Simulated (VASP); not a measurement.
# Al5GaN6 (P1) in VASP: single point with HSE06

Aim: the single point of Al5GaN6 with HSE06.

Everything below comes from runs of VASP 6.6.1. Logs are shortened: lines on timing, memory, paths and dates and some standing lists are left out, and cuts for length are marked.

**1. The cell of the first run**

The typed cell holds 72 atoms: a = 9.374 Å, b = 9.374 Å, c = 10.032 Å, α = 90.00°, β = 90.00°, γ = 120.00°.

**2. Single point, HSE06**

POSCAR reads:

```
Al5GaN6
1.0
    9.3744000000      0.0000000000      0.0000000000
   -4.6872000000      8.1184685452      0.0000000000
    0.0000000000      0.0000000000     10.0316000000
Al N Ga
30 36 6
Direct
    1.0012515444      1.0007281584     -0.0009454586
    0.1120039653      0.2216401157      0.2507276771
    1.0011603872      1.0007697337      0.5020296080
    0.1114084737      0.2213468667      0.7505657947
    0.9993773284      0.3312702174      0.0001561777
   -0.0002398673      0.3313846926      0.5003443951
   -0.0005423489      0.6672529538      1.0015774626
    0.1127817858      0.8911844363      0.2490039583
    0.1124577615      0.8909088763      0.7515933839
    0.3333371053      0.0002584057      1.0006001280
    0.4438692588      0.2216379242      0.2509569024
    0.3332340163      1.0004172604      0.5008201640
    0.4435745076      0.2211390736      0.7508095172
    0.3332182146      0.3329689187      1.0009046070
    0.4441626740      0.5541270057      0.2505600475
    0.3332382016      0.3331207254      0.5010429922
    0.4441947244      0.5549063407      0.7505301853
    0.3348250644      0.6667864323      1.0001367150
    0.4433913345      0.8890896965      0.2490802136
    0.3349120335      0.6665659925      0.5003796844
    0.4444650390      0.8894195514      0.7517986474
    0.6660245652      0.0003145330     -0.0007462377
    0.7773260822      0.2225682673      0.2489453862
    0.7768633175      0.2210290477      0.7516280844
    0.6657300361      0.3323166995      0.0017676688
    0.7753989511      0.5536943421      0.2491034964
    0.6652968768      0.3318587221      0.4991855208
    0.6653326692      0.6652415543      1.0001700188
    0.6650070352      0.6657974984      0.5003848966
    0.7778849473      0.8891462998      0.7520821162
    0.1112947595      0.2217151879      0.0601585362
    0.0054724735      1.0023410665      0.3120262469
    0.1114045403      0.2223133670      0.5601869399
    0.0005538522      0.0003789097      0.8092022849
    0.1113434222      0.5547361459      0.0524157253
    0.9967572491      0.3267221447      0.3105406833
    0.1137065851      0.5525986442      0.5545745646
   -0.0028985717      0.3267661690      0.8110969496
    0.1115243791      0.8899161079      0.0591622601
   -0.0026241285      0.6694964484      0.3026215794
    0.1142191234      0.8942734661      0.5621400652
    0.0023412491      0.6719025929      0.8125222537
    0.4437047206      0.2217551731      0.0604662906
    0.3332309917      0.9995101632      0.3097870910
    0.4445056488      0.2219849939      0.5594593506
    0.3335075228      0.0002954366      0.8104468351
    0.4440041258      0.5546916589      0.0604379076
    0.3331794366      0.3330024231      0.3100734174
    0.4441583348      0.5549914869      0.5600654535
    0.3333341873      0.3330266254      0.8096484333
    0.4441117201      0.8887863029      0.0588709706
    0.3394537190      0.6695939162      0.3105607605
    0.4383123660      0.8858855676      0.5621623532
    0.3394291321      0.6692144408      0.8112474246
    0.7777253307      0.2218713836      0.0591916307
    0.6637941353      0.0023416438      0.3053680636
    0.7803521947      0.2280351952      0.5620123164
    0.6663071075      0.9999109550      0.8087532674
    0.7766985494      0.5548235405      0.0589534786
    0.6663895962      0.3324852045      0.3085100720
    0.7720455036      0.5521012593      0.5553557096
    0.6630679930      0.3270320763      0.8124286304
    0.7780935323      0.8888878495      0.0523172252
    0.6637524126      0.6611832138      0.3107119397
    0.7804310023      0.8857193455      0.5615784996
    0.6631562413      0.6685428982      0.8113002965
    0.1119035173      0.5543932656      0.2479292067
    0.1120038131      0.5549277001      0.7502617652
    1.0003049850      0.6678745712      0.4976654594
    0.6662547313      0.9999127855      0.5007184961
    0.7759861678      0.5543774350      0.7502100870
    0.7785546611      0.8884913355      0.2480236656
```

INCAR.step1 reads:

```
ALGO     = Normal         # electronic algorithm
EDIFF    = 1E-5           # SCF threshold, eV
ENCUT    = 520            # plane-wave cutoff, eV
GGA      = PE             # functional
ISIF     = 2              # what is computed and relaxed
ISMEAR   = 0              # smearing method
LASPH    = True           # aspherical terms in the spheres
LCHARG   = False          # write CHGCAR
LREAL    = Auto         
LUSENCCL = False        
LWAVE    = True           # write WAVECAR
NBANDS   = 216            # bands
NELM     = 100            # most SCF steps
PREC     = Accurate       # precision mode
SIGMA    = 0.01           # smearing width, eV
```

INCAR.step2 reads:

```
ALGO     = Normal         # electronic algorithm
EDIFF    = 1E-7           # SCF threshold, eV
ENCUT    = 520            # plane-wave cutoff, eV
GGA      = PE             # functional
HFSCREEN = 0.2079         # screening, 1/A
ISIF     = 2              # what is computed and relaxed
ISMEAR   = 0              # smearing method
ISTART   = 1            
LASPH    = True           # aspherical terms in the spheres
LCHARG   = False          # write CHGCAR
LHFCALC  = True           # exact exchange
LREAL    = Auto         
LUSENCCL = False        
LWAVE    = False          # write WAVECAR
NBANDS   = 216            # bands
NELM     = 100            # most SCF steps
PREC     = Accurate       # precision mode
PRECFOCK = Fast         
SIGMA    = 0.01           # smearing width, eV
```

KPOINTS reads:

```
k-points
0
Gamma
  1 1 1
```

Potentials or basis: VASP PAW PBE potentials, release 64 (Al, N, Ga_d).

Launch:

```sh
cat potpaw_PBE.64/Al/POTCAR potpaw_PBE.64/N/POTCAR potpaw_PBE.64/Ga_d/POTCAR > POTCAR
cp INCAR.step1 INCAR
mpirun -np 1 vasp_gam > vasp.out
cp INCAR.step2 INCAR
mpirun -np 1 vasp_gam > vasp.out
```

OUTCAR:

```text
EDIFF = 1E-7
   ENCUT = 520
   GGA = PE
   HFSCREEN = 0.2079
   ISIF = 2
   ISMEAR = 0
   ISTART = 1
   LASPH = True
   LHFCALC = True
   LREAL = Auto
   NELM = 100
   PREC = Accurate
   PRECFOCK = Fast

 ion  position               nearest neighbor table
   1  0.001  0.001  0.999-  63 1.89  39 1.89  31 1.90  34 1.90   9 3.06   4 3.07  30 3.07  72 3.08
                             8 3.08   2 3.10   5 3.11  14 3.11  10 3.12   7 3.12  22 3.14  28 3.15
   2  0.112  0.222  0.251-  32 1.88  36 1.89  48 1.89  31 1.91  14 3.08   6 3.09  16 3.09   3 3.09
                             5 3.09   1 3.10   8 3.10  11 3.11  15 3.12  67 3.12  72 3.12  23 3.14
   3  0.001  0.001  0.502-  41 1.88  65 1.89  33 1.89  32 1.91   4 3.07   9 3.08   2 3.09  30 3.09
                             6 3.11   8 3.11  16 3.11  12 3.11  69 3.12  72 3.12  70 3.14  29 3.15
   4  0.111  0.221  0.751-  38 1.88  34 1.89  50 1.90  33 1.91   1 3.07   3 3.07  16 3.08   5 3.08
                             6 3.09  14 3.09   9 3.10  13 3.11  30 3.12  17 3.12  68 3.12  24 3.13
   5  0.999  0.331  0.000-  35 1.89  55 1.89  31 1.90  38 1.90  67 3.08  23 3.08  24 3.08   4 3.08
                             2 3.09  68 3.10   1 3.11  22 3.11  14 3.12  25 3.13  18 3.14   7 3.15
   6  1.000  0.331  0.500-  37 1.88  57 1.89  33 1.89  36 1.90   2 3.09   4 3.09  68 3.09  23 3.10
                            24 3.10   3 3.11  67 3.11  70 3.12  16 3.12  27 3.14  20 3.14
   7  0.999  0.667  0.002-  35 1.89  42 1.90  39 1.90  59 1.90  67 3.07   8 3.08  26 3.08   9 3.10
                            71 3.11  68 3.11   1 3.12  28 3.12  10 3.13  25 3.13  18 3.15   5 3.15
   8  0.113  0.891  0.249-  40 1.88  32 1.88  44 1.89  39 1.90  10 3.07   7 3.08   1 3.08  69 3.08
                            12 3.10  11 3.10   2 3.10  19 3.11   3 3.11  72 3.12  26 3.16
   9  0.112  0.891  0.752-  42 1.88  34 1.89  46 1.89  41 1.90   1 3.06  10 3.07   3 3.08  12 3.09
                             7 3.10  13 3.10   4 3.10  21 3.12  69 3.13  30 3.13
  10  0.333  0.000  0.001-  39 1.89  43 1.90  51 1.90  46 1.91   8 3.07  19 3.07   9 3.07  21 3.08
                            13 3.08  11 3.09  25 3.11   1 3.12  22 3.12  14 3.12   7 3.13  18 3.13
  11  0.444  0.222  0.251-  60 1.90  44 1.90  48 1.90  43 1.91  27 3.07  25 3.08  12 3.08  10 3.09
                            14 3.09  16 3.09   8 3.10  26 3.11   2 3.11  19 3.12  15 3.12  23 3.12
  12  0.333  0.000  0.501-  41 1.88  53 1.89  45 1.89  44 1.92  13 3.08  11 3.08   9 3.09   8 3.10
                            21 3.10  19 3.10  27 3.11   3 3.11  16 3.12  69 3.12  70 3.12  20 3.14
  13  0.444  0.221  0.751-  62 1.89  46 1.89  50 1.90  45 1.92  10 3.08  12 3.08  16 3.09  14 3.09
                            25 3.10   9 3.10  27 3.10  21 3.11   4 3.11  71 3.12  24 3.12  17 3.13
  14  0.333  0.333  0.001-  43 1.90  47 1.90  31 1.90  50 1.92  15 3.08   2 3.08  11 3.09  13 3.09
                             4 3.09  17 3.09   1 3.11  28 3.11  10 3.12  25 3.12   5 3.12  18 3.12
  15  0.444  0.554  0.251-  64 1.88  52 1.89  48 1.89  47 1.91  29 3.08  14 3.08  20 3.09  16 3.09
                            28 3.09  18 3.09  26 3.11   2 3.12  11 3.12  67 3.12  72 3.13  19 3.14
  16  0.333  0.333  0.501-  49 1.90  33 1.90  45 1.90  48 1.92  17 3.08   4 3.08   2 3.09  15 3.09
                            13 3.09  11 3.09   3 3.11  29 3.11  20 3.12   6 3.12  27 3.12  12 3.12
  17  0.444  0.555  0.751-  66 1.88  54 1.88  50 1.90  49 1.91  28 3.08  18 3.08  16 3.08  29 3.08
                            20 3.08  14 3.09  71 3.11  68 3.11   4 3.12  13 3.13  30 3.13  21 3.13
  18  0.335  0.667  0.000-  35 1.89  54 1.90  47 1.90  51 1.90  67 3.07  21 3.08  19 3.08  17 3.08
[... 59 lines left out ...]
  65  0.780  0.886  0.562-  29 1.89   3 1.89  30 1.91  70 1.95
  66  0.663  0.669  0.811-  17 1.88  30 1.89  28 1.90  71 1.94
  67  0.112  0.554  0.248-  40 1.94  52 1.95  36 1.95  35 1.96   7 3.07  18 3.07   5 3.08   6 3.11
                            20 3.11  15 3.12   2 3.12  19 3.12  23 3.12
  68  0.112  0.555  0.750-  42 1.94  54 1.95  38 1.95  37 1.96  18 3.09  20 3.09   6 3.09   5 3.10
                             7 3.11  17 3.11   4 3.12  21 3.13  24 3.14
  69  0.000  0.668  0.498-  61 1.94  37 1.94  41 1.95  40 1.96   8 3.08  26 3.09   3 3.12  12 3.12
                             9 3.13  29 3.13
  70  0.666  1.000  0.501-  53 1.95  57 1.95  65 1.95  56 1.96  24 3.09  21 3.10  30 3.10  19 3.11
                            23 3.11  20 3.12  27 3.12   6 3.12  12 3.12  29 3.13   3 3.14
  71  0.776  0.554  0.750-  42 1.94  66 1.94  62 1.95  61 1.95  28 3.09  29 3.09  27 3.10  25 3.10
                             7 3.11  17 3.11  13 3.12  24 3.13  30 3.13
  72  0.779  0.888  0.248-  56 1.94  64 1.95  32 1.95  63 1.96  28 3.08   1 3.08  22 3.09  29 3.11
                             8 3.12  26 3.12   3 3.12   2 3.12  15 3.13  23 3.14
[... 268 lines left out ...]
   ISMEAR =     0;   SIGMA  =   0.01  broadening in eV -4-tet -1-fermi 0-gaus
   EFERMI_NEDOS =   21; number of points for ismear=-14 and -15
   IALGO  =     38    algorithm
   IMIX   =      1    mixing-type and parameters
     AMIX     =   0.40;   BMIX     =  1.00
     AMIX_MAG =   1.60;   BMIX_MAG =  1.00
  volume/ion in A,a.u.               =      10.60        71.56
  Fermi-wavevector in a.u.,A,eV,Ry     =   1.259907  2.380880 21.597436  1.587367
  Thomas-Fermi vector in A             =   2.393444
   LORBIT       =      0    0 simple, 1 ext, 2 COOP (PROOUT), +10 PAW based schemes
   GGA     = PE    functional components
   LHFCALC =     T    Hartree Fock is set to
   PRECFOCK=fast      Normal, Fast or Accurate (Low or Medium for compatibility)
   ENCUT4O =  -1.0   cutoff for four orbital integrals eV
   NKREDX  =     1    reduce k-point grid by
   NKREDY  =     1    reduce k-point grid by
   NKREDZ  =     1    reduce k-point grid by
   AEXX    =    0.2500 exact exchange contribution
   HFSCREEN=    0.2079 screening length (either q_TF or 0.3 A-1)
   HFSCREENC=   0.2079 screening length for correlation (either q_TF or 0.3 A-1)
   ENCUTFOCK=  -1.0 apply spherical cutoff to Coloumb kernel
   IVDW    =     0    specifies the selected vdW correction
   LEPSILON=     F    determine dielectric tensor
   LRPA    =     F    only Hartree local field effects (RPA)
 non-spin polarized calculation
 Gauss-broadening in eV      SIGMA  =   0.01
  energy-cutoff  :      520.00
  volume of cell :      763.46
 maximum number of plane-waves:     10306
 NGX is ok and might be reduce to    70
  NGX = 36; NGY = 36; NGZ = 40

 number of electron     348.0000007 magnetization

 Free energy of the ion-electron system (eV)
  ---------------------------------------------------
  ext. energy  EPLUGINS =         0.00000000
  ---------------------------------------------------
  free energy    TOTEN  =      -608.96583325 eV

  energy without entropy =     -608.96583325  energy(sigma->0) =     -608.96583325

 E-fermi :   5.2596     XC(G=0):  -9.0892

 val. band max:        5.1784331915   @ k =   0.0000   0.0000   0.0000
 cond. band min:      10.2655541056   @ k =   0.0000   0.0000   0.0000
 fundamental gap:      5.0871209141
 Fermi energy:         5.2595588673

 k-point     1 :       0.0000    0.0000    0.0000
  band No.  band energies     occupation
      1     -11.6879      2.00000
      2     -10.9872      2.00000
      3     -10.9551      2.00000
      4     -10.9248      2.00000
      5     -10.8559      2.00000
      6     -10.7921      2.00000
[... 178 lines left out ...]
    185      12.3098      0.00000
    186      12.3192      0.00000
 [bands above 186 left out]

------------------------ aborting loop because EDIFF is reached ----------------------------------------

  FORCE on cell =-STRESS in cart. coord.  units (eV):
  Direction    XX          YY          ZZ          XY          YZ          ZX
  --------------------------------------------------------------------------------------
  -------------------------------------------------------------------------------------
  Total       -4.4091093     -4.4722016    -12.5662520     -0.0488549     -0.0314443      0.0409172
  in kB       -9.2528101     -9.3852135    -26.3711183     -0.1025253     -0.0659879      0.0858675
  external PRESSURE =     -15.0030473 kB  Pullay stress =       0.0000000 kB

 VOLUME and BASIS-vectors are now :
 -----------------------------------------------------------------------------
  energy-cutoff  :      520.00
  volume of cell :      763.46
      direct lattice vectors                 reciprocal lattice vectors
     9.374400000  0.000000000  0.000000000     0.106673494  0.061587970 -0.000000000
    -4.687200000  8.118468545  0.000000000     0.000000000  0.123175941  0.000000000
     0.000000000  0.000000000 10.031600000     0.000000000 -0.000000000  0.099684995

 POSITION                                       TOTAL-FORCE (eV/Angst)
 -----------------------------------------------------------------------------------
      0.00832      0.00591     10.02212        -0.010840     -0.010140     -0.019900
      0.01110      1.79938      2.51520        -0.003775     -0.012901      0.016802
      0.00727      0.00625      5.03616         0.024011     -0.000092      0.001767
      0.00689      1.79700      7.52938        -0.016526     -0.012468     -0.004366
      7.81583      2.68941      0.00157        -0.002566      0.001015     -0.029166
      7.81889      2.69034      5.01925         0.002660      0.020516     -0.000341
[... 64 lines left out ...]
      4.67593      4.50070      7.52581        -0.009897      0.017043      0.009986
      3.13395      7.21319      2.48807        -0.012095      0.000397      0.018011
 -----------------------------------------------------------------------------------
    total drift:                               -0.010390      0.007275     -0.063435

  FREE ENERGIE OF THE ION-ELECTRON SYSTEM (eV)
  ---------------------------------------------------
  free  energy   TOTEN  =      -608.9658332491 eV

  energy  without entropy=     -608.9658332491  energy(sigma->0) =     -608.96583325
```

Run time: 4 min. Hardware: 1 × NVIDIA H100 80GB with 1 thread of AMD EPYC 7R13 (Zen 3), shared host; peak memory 1.6 GiB.

What came out:

```yaml
Free_energy: -608.9658 eV
Pressure: -1.5 GPa
Largest_force: 0.114 eV/Å
Band_gap_on_the_k_mesh: 5.09 eV
```

Forces in eV/Å, atoms in the order of the input:
```
Al  -0.011 -0.010 -0.020
Al  -0.004 -0.013  0.017
Al   0.024  0.000  0.002
Al  -0.017 -0.012 -0.004
Al  -0.003  0.001 -0.029
Al   0.003  0.021  0.000
Al   0.014  0.012 -0.031
Al  -0.017 -0.018  0.003
Al  -0.006 -0.006 -0.002
Al   0.000 -0.007 -0.012
Al   0.003  0.004 -0.004
Al  -0.012 -0.009  0.014
Al   0.013 -0.010  0.000
Al  -0.003 -0.002  0.000
Al   0.015  0.014  0.013
Al  -0.004  0.000 -0.004
Al  -0.001  0.035  0.004
Al  -0.005  0.004 -0.032
Al   0.030  0.012  0.009
Al  -0.019 -0.007  0.002
Al   0.007 -0.018 -0.003
Al   0.015 -0.011 -0.015
Al  -0.002 -0.029  0.004
Al   0.006 -0.008  0.003
Al   0.004 -0.011 -0.018
Al   0.004  0.018  0.018
Al  -0.001  0.034  0.007
Al  -0.010  0.027 -0.030
Al   0.025 -0.026 -0.004
Al   0.000 -0.012  0.009
N    0.002  0.001  0.000
N   -0.064 -0.035 -0.047
N   -0.003 -0.004  0.006
N    0.010  0.007  0.009
N    0.006 -0.003  0.108
N    0.002  0.080 -0.041
N   -0.066  0.040  0.061
N    0.000  0.077 -0.025
N    0.003  0.008  0.008
N    0.072 -0.035  0.071
N    0.002 -0.077 -0.037
N   -0.005 -0.081 -0.072
N    0.001  0.002  0.004
N   -0.003 -0.001 -0.007
N    0.003 -0.005  0.003
N   -0.005  0.006  0.006
N    0.000 -0.003  0.004
N   -0.001  0.001 -0.004
N   -0.001  0.006  0.003
N    0.002 -0.002  0.007
N   -0.007 -0.002  0.006
N   -0.067 -0.041 -0.042
N    0.075  0.043 -0.035
N   -0.070 -0.047 -0.029
N   -0.002  0.008  0.006
N    0.067 -0.039  0.064
N    0.000 -0.089 -0.034
N   -0.006  0.009 -0.006
N   -0.006 -0.007 -0.003
N    0.000 -0.003 -0.005
N    0.068  0.040  0.070
N   -0.002  0.081 -0.029
N    0.006 -0.003  0.114
N   -0.006  0.077 -0.044
N   -0.072  0.042 -0.041
N    0.073 -0.057 -0.030
Ga  -0.019  0.008  0.020
Ga   0.011  0.014  0.024
Ga  -0.013 -0.010  0.008
Ga  -0.013  0.006  0.004
Ga  -0.010  0.017  0.010
Ga  -0.012  0.000  0.018
```

Stress tensor (GPa, compression positive):
```
-0.93 -0.01  0.01
-0.01 -0.94 -0.01
 0.01 -0.01 -2.64
```

Caveat: the k points lie up to 0.77 Å⁻¹ apart; the PAW data sets were made with another functional, which shifts forces and pressure a little; an odd mesh through Γ misses points on the zone boundary, where band edges can lie.
